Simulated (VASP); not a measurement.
OSZICAR of a VASP run on ZnS (wurtzite):

### OSZICAR
```
       N       E                     dE             d eps       ncg     rms          rms(c)
DAV:   1     0.228635771907E+03    0.22864E+03   -0.16840E+04  2076   0.188E+03
DAV:   2     0.562576357832E+01   -0.22301E+03   -0.21760E+03  2158   0.370E+02
DAV:   3    -0.154870730995E+02   -0.21113E+02   -0.21022E+02  2464   0.117E+02
DAV:   4    -0.159700383052E+02   -0.48297E+00   -0.48242E+00  2436   0.182E+01
DAV:   5    -0.159791700916E+02   -0.91318E-02   -0.91308E-02  2474   0.247E+00    0.103E+01
DAV:   6    -0.151442612995E+02    0.83491E+00   -0.21851E+00  2810   0.478E+01    0.782E+00
DAV:   7    -0.151841076140E+02   -0.39846E-01   -0.20643E+00  2164   0.840E+00    0.329E+00
DAV:   8    -0.151609894031E+02    0.23118E-01   -0.10421E-01  2852   0.468E+00    0.109E+00
DAV:   9    -0.151603044894E+02    0.68491E-03   -0.26195E-02  2886   0.274E+00    0.262E-01
DAV:  10    -0.151604181616E+02   -0.11367E-03   -0.12805E-03  2360   0.431E-01    0.192E-01
DAV:  11    -0.151605374561E+02   -0.11929E-03   -0.21894E-04  2476   0.215E-01    0.592E-02
DAV:  12    -0.151605442461E+02   -0.67900E-05   -0.57271E-05  2500   0.965E-02    0.233E-02
DAV:  13    -0.151605453311E+02   -0.10850E-05   -0.38482E-06  2434   0.210E-02    0.112E-02
DAV:  14    -0.151605462033E+02   -0.87220E-06   -0.20203E-06  2742   0.263E-02    0.449E-03
DAV:  15    -0.151605459813E+02    0.22202E-06   -0.45558E-07  2332   0.131E-02    0.203E-03
DAV:  16    -0.151605459576E+02    0.23627E-07   -0.10519E-07  1310   0.405E-03
   1 F= -.15160546E+02 E0= -.15160546E+02  d E =-.124205E-16
```

Q: Which electronic solver shows in the log?

A: It is blocked Davidson (ALGO = Normal, or the opening steps of other solvers). The INCAR had ALGO = Normal.

Q: Can the final energy be trusted as converged?

A: The run converged. It stopped with EDIFF = 1E-7, NELM = 100 (PBEsol GGA, plane waves, VASP's PBE PAW potentials (set 64)).

The compound is ZnS in the wurtzite structure, the high-temperature form. This cell was strained or had an atom moved on purpose.
